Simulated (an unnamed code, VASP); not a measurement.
LaH3Rh: VASP beside the unnamed code

```
H La Rh
1.0
     3.71747    0.00000    0.00000
     0.00000    3.71747    0.00000
     0.00000    0.00000    3.71747
H La Rh
3 1 1
Direct
  0.50000 0.00000 0.00000
  0.00000 0.50000 0.00000
  0.00000 0.00000 0.50000
  0.50000 0.50000 0.50000
  0.00000 0.00000 0.00000
```

The cell was built by a generator and needn't be a form met in nature.

Alike in both runs: task single point; functional r2SCAN; k mesh 9 × 9 × 9; no spin polarisation.

|  | VASP | unnamed code |
| --- | --- | --- |
| version | VASP 6.6.1 | unnamed code |
| potentials or method | VASP PAW PBE potentials, release 64 (H, La, Rh_pv) | PAW plane waves |
| plane-wave cutoff (eV) | 520 | 500 |
| occupations | fermi-dirac, width 0.1 eV | fermi-dirac |
| valence electrons in the cell | 29 | 31 |

|  | VASP | unnamed code | unnamed code less VASP |
| --- | --- | --- | --- |
| pressure (GPa) | 7.1 | 7.2 | +0.09 |

The two sets of potentials don't hold the same shells in valence.

Caveats: the PAW data sets were made with another functional, which shifts forces and pressure a little (VASP). The runs have no spin-orbit coupling, so splittings on La are missing.
